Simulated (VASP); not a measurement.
A cell of NiAl (CsCl type) near equilibrium:

```
AlNi
1.0
    2.89269     0.00000     0.00000
    0.00000     2.89269     0.00000
    0.00000     0.00000     2.89269
Al Ni
1 1
Direct
  0.50000   0.50000   0.50000
  0.00000   0.00000   0.00000
```

These are PBE GGA, VASP's PBE PAW potentials (set 64) (plane waves; VASP) values and carry that method's errors.

```json
[
 {"run": "as it is", "ΔE (meV/atom)": "0.0", "σxx": "0.08", "σyy": "0.08", "σzz": "0.08", "largest shear component, with its sign (GPa)": "0.00", "largest force (eV/Å)": "0.000"},
 {"run": "after one change", "ΔE (meV/atom)": "8.0", "σxx": "0.54", "σyy": "0.54", "σzz": "0.29", "largest shear component, with its sign (GPa)": "0.00", "largest force (eV/Å)": "0.426"}
]
```
Stress is in GPa, positive when the cell is compressed.

Problem. Which change was made?
(A) uniaxial strain of -4.0 % along z
(B) atom 1 (Al) moved by -0.075 Å along z
(C) uniaxial strain of +1.0 % along z
(D) biaxial strain of -3.0 % in the xz plane

Solution. B, atom 1 (Al) moved by -0.075 Å along z

The compound is NiAl in the CsCl type structure. The run is not spin-polarised, so no magnetic state was tried. The electron count is odd and the run is not spin-polarised, which forces a metal.
